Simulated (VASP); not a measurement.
# ZrAs (F-43m) in VASP: settings compared

Aim: see how the results for ZrAs move with the level of theory and the settings. Levels: PBE, r2SCAN, LDA. Tasks: single point.

Program: VASP 6.6.1. These are calculated values, not measurements. Logs are shortened: lines on timing, memory, paths and dates and some standing lists are left out, and cuts for length are marked.

### 1 The cell of the first run

Symmetry: F-43m, No. 216, cubic system. The conventional cell has a = 6.017 Å, b = 6.017 Å, c = 6.017 Å, α = 90.00°, β = 90.00°, γ = 90.00°. Within 3.4 Å of Zr (site symmetry -43m) lie 4 As at 2.61 Å. Within 3.4 Å of As (site symmetry -43m) lie 4 Zr at 2.61 Å.

### 2 Single point, PBE (27.23 Å³/atom)

The input, INCAR:

```
PREC = Accurate ; ENCUT = 500
EDIFF = 1E-6 ; ISMEAR = 0
SIGMA = 0.05 ; LREAL = False
LASPH = True ; NELM = 120
ALGO = Normal ; ISIF = 2
LWAVE = False ; LCHARG = False
GGA = PE ; NBANDS = 16
GGA_COMPAT = False
```

The input, KPOINTS:

```
Automatic mesh
0
Gamma
  6 6 6
```

The input, POSCAR:

```
ZrAs
1.0
    0.0000000000      3.0085917022      3.0085917022
    3.0085917022      0.0000000000      3.0085917022
    3.0085917022      3.0085917022      0.0000000000
Zr As
1 1
Direct
    0.0000000000      0.0000000000      0.0000000000
    0.2500000000      0.2500000000      0.2500000000
```

Potentials or basis: VASP PAW PBE potentials, release 64 (Zr_sv, As).

Started as:

```
> cat potpaw_PBE.64/Zr_sv/POTCAR potpaw_PBE.64/As/POTCAR > POTCAR
> mpirun -np 1 vasp_std > vasp.out
```

OUTCAR:

```text
PREC = Accurate
   ENCUT = 500
   EDIFF = 1E-6
   ISMEAR = 0
   LREAL = False
   LASPH = True
   NELM = 120
   ISIF = 2
   GGA = PE

 ion  position               nearest neighbor table
   1  0.000  0.000  0.000-   2 2.61   2 2.61   2 2.61   2 2.61
   2  0.250  0.250  0.250-   1 2.61   1 2.61   1 2.61   1 2.61

  LATTYP: Found a face centered cubic cell.
 ALAT       =     6.0171834044

  Lattice vectors:

 A1 = (   0.0000000000,   3.0085917022,   3.0085917022)
 A2 = (   3.0085917022,   0.0000000000,   3.0085917022)
 A3 = (   3.0085917022,   3.0085917022,   0.0000000000)

Analysis of symmetry for initial positions (statically):
=====================================================================
 Subroutine PRICEL returns:
 Original cell was already a primitive cell.

 Routine SETGRP: Setting up the symmetry group for a
 face centered cubic supercell.

 Subroutine GETGRP returns: Found 24 space group operations
 (whereof 24 operations were pure point group operations)
 out of a pool of 48 trial point group operations.

The static configuration has the point symmetry T_d .

Analysis of symmetry for dynamics (positions and initial velocities):
=====================================================================
 Subroutine PRICEL returns:
 Original cell was already a primitive cell.

 Routine SETGRP: Setting up the symmetry group for a
 face centered cubic supercell.

 Subroutine GETGRP returns: Found 24 space group operations
 (whereof 24 operations were pure point group operations)
 out of a pool of 48 trial point group operations.

The dynamic configuration has the point symmetry T_d .

 Subroutine INISYM returns: Found 24 space group operations
 (whereof 24 operations are pure point group operations),
 and found     1 'primitive' translations

----------------------------------------------------------------------------------------

                                     Primitive cell

  volume of cell :      54.4653

  direct lattice vectors                    reciprocal lattice vectors
     0.000000000  3.008591702  3.008591702    -0.166190713  0.166190713  0.166190713
     3.008591702  0.000000000  3.008591702     0.166190713 -0.166190713  0.166190713
     3.008591702  3.008591702  0.000000000     0.166190713  0.166190713 -0.166190713

  length of vectors
     4.254791189  4.254791189  4.254791189     0.287850759  0.287850759  0.287850759

  position of ions in fractional coordinates (direct lattice)
     0.000000000  0.000000000  0.000000000
     0.250000000  0.250000000  0.250000000

  ion indices of the primitive-cell ions
   primitive index   ion index
                 1           1
                 2           2

----------------------------------------------------------------------------------------

 KPOINTS: Automatic mesh

Automatic generation of k-mesh.
 Grid dimensions read from file:
 generate k-points for:    6    6    6

 Generating k-lattice:

  Cartesian coordinates                     Fractional coordinates (reciprocal lattice)
    -0.027698452  0.027698452  0.027698452     0.166666667  0.000000000  0.000000000
     0.027698452 -0.027698452  0.027698452     0.000000000  0.166666667  0.000000000
     0.027698452  0.027698452 -0.027698452     0.000000000  0.000000000  0.166666667

  Length of vectors
     0.047975126  0.047975126  0.047975126

  Shift w.r.t. Gamma in fractional coordinates (k-lattice)
     0.000000000  0.000000000  0.000000000

 Subroutine IBZKPT returns following result:
 ===========================================

 Found     16 irreducible k-points:

 Following reciprocal coordinates:
            Coordinates               Weight
  0.000000  0.000000  0.000000      1.000000
  0.166667  0.000000  0.000000      8.000000
  0.333333  0.000000  0.000000      8.000000
  0.500000  0.000000  0.000000      4.000000
  0.166667  0.166667  0.000000      6.000000
  0.333333  0.166667  0.000000     24.000000
[... 8 lines left out ...]
 -0.333333  0.333333  0.166667     24.000000
 -0.333333  0.500000  0.166667     12.000000
   k-points           NKPTS =     16   k-points in BZ     NKDIM =     16   number of bands    NBANDS=     16
   number of dos      NEDOS =    301   number of ions     NIONS =      2
   total plane-waves  NPLWV =  32768
   dimension x,y,z NGX =    32 NGY =   32 NGZ =   32
   dimension x,y,z NGXF=    64 NGYF=   64 NGZF=   64
   ions per type =               1   1
   NGX,Y,Z   is equivalent  to a cutoff of  12.50, 12.50, 12.50 a.u.
   NGXF,Y,Z  is equivalent  to a cutoff of  25.01, 25.01, 25.01 a.u.
 SYSTEM =  unknown system
   PREC   = accura    normal or accurate (medium, high low for compatibility)
   ISTART =      0    job   : 0-new  1-cont  2-samecut
   ICHARG =      2    charge: 1-file 2-atom 10-const
   ISPIN  =      1    spin polarized calculation?
   LNONCOLLINEAR =      F non collinear calculations
   LSORBIT =      F    spin-orbit coupling
   LASPH  =      T    aspherical Exc in radial PAW
   ENCUT  =  500.0 eV  36.75 Ry    6.06 a.u.   7.76  7.76  7.76*2*pi/ulx,y,z
   NELM   =    120;   NELMIN=  2; NELMDL= -5     # of ELM steps
   EDIFF  = 0.1E-05   stopping-criterion for ELM
   LREAL  =      F    real-space projection
   EDIFFG = 0.1E-04   stopping-criterion for IOM
   NSW    =      0    number of steps for IOM
   IBRION =     -1    ionic relax: 0-MD 1-quasi-New 2-CG
   NFREE  =      0    steps in history (QN), initial steepest desc. (CG)
   ISIF   =      2    stress and relaxation
   ISYM   =      2    0-nonsym 1-usesym 2-fastsym
   POTIM  = 0.5000    time-step for ionic-motion
   TEBEG  =    0.0;   TEEND  =   0.0 temperature during run
   PSTRESS=    0.0 pullay stress
   NELECT =      17.0000    total number of electrons
   NUPDOWN=      -1.0000    fix difference up-down
   EMIN   =  10.00;   EMAX   =-10.00  energy-range for DOS
   EFERMI =   0.00;   METHOD = LEGACY
   ISMEAR =     0;   SIGMA  =   0.05  broadening in eV -4-tet -1-fermi 0-gaus
   EFERMI_NEDOS =   21; number of points for ismear=-14 and -15
   IALGO  =     38    algorithm
   IMIX   =      4    mixing-type and parameters
     AMIX     =   0.40;   BMIX     =  1.00
     AMIX_MAG =   1.60;   BMIX_MAG =  1.00
  volume/ion in A,a.u.               =      27.23       183.77
  Fermi-wavevector in a.u.,A,eV,Ry     =   1.110498  2.098537 16.778792  1.233206
  Thomas-Fermi vector in A             =   2.247051
   LORBIT       =      0    0 simple, 1 ext, 2 COOP (PROOUT), +10 PAW based schemes
   GGA     = PE    functional components
   LHFCALC =     F    Hartree Fock is set to
   AEXX    =    0.0000 exact exchange contribution
   IVDW    =     0    specifies the selected vdW correction
   LEPSILON=     F    determine dielectric tensor
   LRPA    =     F    only Hartree local field effects (RPA)
 non-spin polarized calculation
 Gauss-broadening in eV      SIGMA  =   0.05
  energy-cutoff  :      500.00
  volume of cell :       54.47
 maximum number of plane-waves:      1411
   NGX = 15   NGY = 15   NGZ = 15

 number of electron      17.0000000 magnetization

 Free energy of the ion-electron system (eV)
  ---------------------------------------------------
  ext. energy  EPLUGINS =         0.00000000
  ---------------------------------------------------
  free energy    TOTEN  =       -14.09056731 eV

  energy without entropy =      -14.08741694  energy(sigma->0) =      -14.08899213

 E-fermi :   5.3399     XC(G=0):  -9.4352

 val. band max:        5.2867052735   @ k =   0.5000   0.3333   0.1667
 cond. band min:       5.3707945705   @ k =   0.3333   0.1667   0.0000
 fundamental gap:      0.0840892970
 Fermi energy:         5.3399098301

 k-point     1 :       0.0000    0.0000    0.0000
  band No.  band energies     occupation
      1     -44.3736      2.00000
      2     -22.3907      2.00000
      3     -22.3907      2.00000
      4     -22.3907      2.00000
      5      -6.0898      2.00000
      6       2.2520      2.00000
[... 8 lines left out ...]
     15      13.0850      0.00000
     16      13.0850      0.00000

 k-point     2 :       0.1667    0.0000    0.0000
  band No.  band energies     occupation
      1     -44.3725      2.00000
      2     -22.4116      2.00000
      3     -22.3937      2.00000
      4     -22.3937      2.00000
      5      -5.9113      2.00000
      6       1.8862      2.00000
[... 8 lines left out ...]
     15      12.0135      0.00000
     16      13.2046      0.00000

 k-point     3 :       0.3333    0.0000    0.0000
  band No.  band energies     occupation
      1     -44.3704      2.00000
      2     -22.4531      2.00000
      3     -22.3997      2.00000
      4     -22.3997      2.00000
      5      -5.5417      2.00000
      6       1.4924      2.00000
[... 8 lines left out ...]
     15      12.1046      0.00000
     16      14.0670      0.00000

 k-point     4 :       0.5000    0.0000    0.0000
  band No.  band energies     occupation
      1     -44.3693      2.00000
      2     -22.4736      2.00000
      3     -22.4027      2.00000
      4     -22.4027      2.00000
      5      -5.3513      2.00000
      6       1.4337      2.00000
[... 8 lines left out ...]
     15      13.6538      0.00000
     16      14.5522      0.00000
[... 172 lines left out ...]
 k-point    14 :       0.5000    0.3333    0.1667
  band No.  band energies     occupation
      1     -44.3690      2.00000
      2     -22.4571      2.00000
      3     -22.4217      2.00000
      4     -22.4090      2.00000
      5      -5.2930      2.00000
      6       1.4750      2.00000
[... 8 lines left out ...]
     15      12.3113      0.00000
     16      13.5296      0.00000

 k-point    15 :      -0.3333    0.3333    0.1667
  band No.  band energies     occupation
      1     -44.3683      2.00000
      2     -22.4625      2.00000
      3     -22.4297      2.00000
      4     -22.4133      2.00000
      5      -5.1672      2.00000
      6       1.8224      2.00000
[... 8 lines left out ...]
     15      13.2283      0.00000
     16      13.8848      0.00000

 k-point    16 :      -0.3333    0.5000    0.1667
  band No.  band energies     occupation
      1     -44.3679      2.00000
      2     -22.4657      2.00000
      3     -22.4286      2.00000
      4     -22.4198      2.00000
      5      -5.1042      2.00000
      6       1.4432      2.00000
[... 8 lines left out ...]
     15      13.3530      0.00000
     16      14.0155      0.00000

------------------------ aborting loop because EDIFF is reached ----------------------------------------

  FORCE on cell =-STRESS in cart. coord.  units (eV):
  Direction    XX          YY          ZZ          XY          YZ          ZX
  --------------------------------------------------------------------------------------
  -------------------------------------------------------------------------------------
  Total        0.5998682      0.5998682      0.5998682      0.0000000      0.0000000      0.0000000
  in kB       17.6460160     17.6460160     17.6460160      0.0000000      0.0000000      0.0000000
  external PRESSURE =      17.6460160 kB  Pullay stress =       0.0000000 kB

 VOLUME and BASIS-vectors are now :
 -----------------------------------------------------------------------------
  energy-cutoff  :      500.00
  volume of cell :       54.47
      direct lattice vectors                 reciprocal lattice vectors
     0.000000000  3.008591702  3.008591702    -0.166190713  0.166190713  0.166190713
     3.008591702  0.000000000  3.008591702     0.166190713 -0.166190713  0.166190713
     3.008591702  3.008591702  0.000000000     0.166190713  0.166190713 -0.166190713

 POSITION                                       TOTAL-FORCE (eV/Angst)
 -----------------------------------------------------------------------------------
      0.00000      0.00000      0.00000        -0.000000     -0.000000      0.000000
      1.50430      1.50430      1.50430         0.000000      0.000000     -0.000000
 -----------------------------------------------------------------------------------
    total drift:                               -0.000000     -0.000000     -0.000000

  FREE ENERGIE OF THE ION-ELECTRON SYSTEM (eV)
  ---------------------------------------------------
  free  energy   TOTEN  =       -14.0905673099 eV

  energy  without entropy=      -14.0874169412  energy(sigma->0) =      -14.08899213
```

It took 14 s on 1 thread of Intel Xeon 8481C, shared host; peak memory 0.18 GiB.

What came out:

```yaml
Free_energy: -14.0906 eV
Pressure: 1.8 GPa
Band_gap_on_the_k_mesh: zero (an odd number of electrons rules out a gap without spin polarisation)
```

Caveat: an odd number of electrons without spin polarisation forces a metal; a magnetic or distorted state may lie lower.

### 3 Single point, r2SCAN

This run uses another cell than the first one, of 27.51 Å³/atom.

The input, POSCAR:

```
ZrAs
1.0
    0.0000000000      3.0186837406      3.0186837406
    3.0186837406      0.0000000000      3.0186837406
    3.0186837406      3.0186837406      0.0000000000
Zr As
1 1
Direct
    0.0000000000      0.0000000000      0.0000000000
    0.2500000000      0.2500000000      0.2500000000
```

The input, INCAR.step1:

```
SYSTEM = ZrAs
PREC = Accurate ; ENCUT = 550
ISMEAR = 0 ; SIGMA = 0.05
LREAL = .False. ; LASPH = .True.
NELM = 120 ; NBANDS = 16
GGA = PE ; ALGO = Normal
EDIFF = 1E-5 ; LWAVE = .True.
LCHARG = .False. ; GGA_COMPAT = .False.
```

The input, INCAR.step2:

```
SYSTEM = ZrAs
PREC = Accurate ; ENCUT = 550
EDIFF = 1E-6 ; ISMEAR = 0
SIGMA = 0.05 ; LREAL = .False.
LASPH = .True. ; NELM = 120
ALGO = Normal ; ISIF = 2
LWAVE = .False. ; LCHARG = .True.
METAGGA = R2SCAN ; LMIXTAU = .True.
LELF = .True. ; LVHAR = .True.
NBANDS = 16 ; ISTART = 1
GGA_COMPAT = .False.
```

The input, KPOINTS:

```
regular mesh
0
Gamma
  10 10 10
  0 0 0
```

Potentials or basis: VASP PAW PBE potentials, release 64 (Zr_sv, As).

Started as:

```
> cat potpaw_PBE.64/Zr_sv/POTCAR potpaw_PBE.64/As/POTCAR > POTCAR
> cp INCAR.step1 INCAR
> mpirun -np 1 vasp_std > vasp.out
> cp INCAR.step2 INCAR
> mpirun -np 1 vasp_std > vasp.out
```

Run time: 1.9 min. Hardware: 1 thread of Intel Xeon 8481C, shared host; peak memory 0.24 GiB.

Results (log left out):

```yaml
Free_energy: -38.7452 eV
Pressure: 0.1 GPa
Band_gap_on_the_k_mesh: zero (an odd number of electrons rules out a gap without spin polarisation)
```

Levels at points of the mesh, in eV from the Fermi level:
```
           k point  band 5  band 6  band 7  band 8  band 9  band 10  band 11  band 12
(0.00, 0.00, 0.00)  -12.07   -3.42   -3.42   -3.42    0.80     0.80     1.84     5.54
(0.50, 0.00, 0.00)  -11.32   -4.23   -3.01   -3.01    1.14     1.18     1.18     3.38
(0.50, 0.50, 0.00)  -11.07   -4.62   -2.26   -2.26   -0.75     1.39     1.71     1.92
```

Caveat: the PAW data sets were made with another functional, which shifts forces and pressure a little; an odd number of electrons without spin polarisation forces a metal; a magnetic or distorted state may lie lower.

### 4 Single point, LDA

This run uses another cell than the first one, of 27.51 Å³/atom.

The input, INCAR:

```
SYSTEM = ZrAs
ALGO = Normal
EDIFF = 1E-6
ENCUT = 500
GGA = CA
GGA_COMPAT = .False.
ISIF = 2
ISMEAR = 0
LASPH = .True.
LCHARG = .True.
LELF = .True.
LREAL = .False.
LVHAR = .True.
LWAVE = .False.
NBANDS = 16
NELM = 120
PREC = Accurate
SIGMA = 0.05
```

The input, KPOINTS:

```
k-points
0
Gamma
  10 10 10
  0 0 0
```

POSCAR is that of step 3.

Potentials or basis: VASP PAW LDA potentials, release 64 (Zr_sv, As).

Started as:

```
> cat potpaw_LDA.64/Zr_sv/POTCAR potpaw_LDA.64/As/POTCAR > POTCAR
> mpirun -np 1 vasp_std > vasp.out
```

OUTCAR:

```text
SYSTEM = ZrAs
   EDIFF = 1E-6
   ENCUT = 500
   GGA = CA
   ISIF = 2
   ISMEAR = 0
   LASPH = .True.
   LREAL = .False.
   NELM = 120
   PREC = Accurate

 ion  position               nearest neighbor table
   1  0.000  0.000  0.000-   2 2.61   2 2.61   2 2.61   2 2.61
   2  0.250  0.250  0.250-   1 2.61   1 2.61   1 2.61   1 2.61

  LATTYP: Found a face centered cubic cell.
 ALAT       =     6.0373674812

  Lattice vectors:

 A1 = (   0.0000000000,   3.0186837406,   3.0186837406)
 A2 = (   3.0186837406,   0.0000000000,   3.0186837406)
 A3 = (   3.0186837406,   3.0186837406,   0.0000000000)
[... 624 lines left out ...]
      4     -22.5224      2.00000
      5      -5.5228      2.00000
      6       0.9718      2.00000
[... 8 lines left out ...]
     15      12.3925      0.00000
     16      14.2872      0.00000

 [... further k-points ...]
[... 5 lines left out ...]
  --------------------------------------------------------------------------------------
  -------------------------------------------------------------------------------------
  Total       -1.1946991     -1.1946991     -1.1946991      0.0000000     -0.0000000      0.0000000
  in kB      -34.7925523    -34.7925523    -34.7925523      0.0000000     -0.0000000      0.0000000
  external PRESSURE =     -34.7925523 kB  Pullay stress =       0.0000000 kB

 VOLUME and BASIS-vectors are now :
 -----------------------------------------------------------------------------
  energy-cutoff  :      500.00
  volume of cell :       55.02
      direct lattice vectors                 reciprocal lattice vectors
     0.000000000  3.018683741  3.018683741    -0.165635106  0.165635106  0.165635106
     3.018683741  0.000000000  3.018683741     0.165635106 -0.165635106  0.165635106
     3.018683741  3.018683741  0.000000000     0.165635106  0.165635106 -0.165635106

 POSITION                                       TOTAL-FORCE (eV/Angst)
 -----------------------------------------------------------------------------------
      0.00000      0.00000      0.00000         0.000000      0.000000      0.000000
      1.50934      1.50934      1.50934        -0.000000     -0.000000     -0.000000
 -----------------------------------------------------------------------------------
    total drift:                               -0.000000     -0.000000     -0.000000

  FREE ENERGIE OF THE ION-ELECTRON SYSTEM (eV)
  ---------------------------------------------------
  free  energy   TOTEN  =       -15.4680868658 eV

  energy  without entropy=      -15.4665031990  energy(sigma->0) =      -15.46729503
```

stdout:

```text
POSCAR found type information on POSCAR ZrAs
 POSCAR found :  2 types and       2 ions
 scaLAPACK will be used
 LDA part: xc-table for (Slater(with rela. corr.)+CA(PZ))
 , standard interpolation
 POSCAR, INCAR and KPOINTS ok, starting setup
 FFT: planning ... GRIDC
 FFT: planning ... GRID_SOFT
 FFT: planning ... GRID
 WAVECAR not read
 entering main loop
```

It took 14 s on 1 thread of Intel Xeon 8481C, shared host; peak memory 0.18 GiB.

What came out:

```yaml
Free_energy: -15.4681 eV
Pressure: -3.5 GPa
Band_gap_on_the_k_mesh: zero (an odd number of electrons rules out a gap without spin polarisation)
```

Levels at points of the mesh, in eV from the Fermi level:
| k point | band 4 | band 5 | band 6 | band 7 | band 8 | band 9 | band 10 | band 11 | band 12 | band 13 |
| --- | --- | --- | --- | --- | --- | --- | --- | --- | --- | --- |
| (0.00, 0.00, 0.00) | -27.60 | -11.40 | -3.03 | -3.03 | -3.03 | 0.64 | 0.64 | 1.56 | 5.40 | 5.40 |
| (0.50, 0.00, 0.00) | -27.61 | -10.67 | -3.86 | -2.67 | -2.67 | 1.02 | 1.02 | 1.10 | 3.30 | 3.30 |
| (0.50, 0.50, 0.00) | -27.63 | -10.43 | -4.31 | -1.89 | -1.89 | -0.64 | 1.17 | 1.46 | 1.87 | 1.87 |

Caveat: the cell stands under tension; an odd number of electrons without spin polarisation forces a metal; a magnetic or distorted state may lie lower.

### 5 The runs side by side

```tsv
level	potentials or basis	cell	k mesh	cutoff (eV)	gap on the mesh (eV)	pressure (GPa)
PBE	VASP PAW PBE potentials, release 64 (Zr_sv, As)	a = 4.255 Å, angles 60.0°, 2 atoms	6 × 6 × 6	500	none	1.8
r2SCAN	VASP PAW PBE potentials, release 64 (Zr_sv, As)	a = 4.269 Å, angles 60.0°, 2 atoms	10 × 10 × 10	550	none	0.1
LDA	VASP PAW LDA potentials, release 64 (Zr_sv, As)	a = 4.269 Å, angles 60.0°, 2 atoms	10 × 10 × 10	500	none	-3.5
```

Alike in all rows: task single point; no spin polarisation; smearing gaussian 0.05 eV.

Caveats: an odd number of electrons without spin polarisation forces a metal; a magnetic or distorted state may lie lower; the PAW data sets were made with another functional, which shifts forces and pressure a little (at least some runs); the cell stands under tension (at least some runs).

Total energies depend on the potentials used, so only differences within one code and one set of settings carry meaning.

The gap in the log of VASP goes by the Fermi energy; the results here count the filled bands.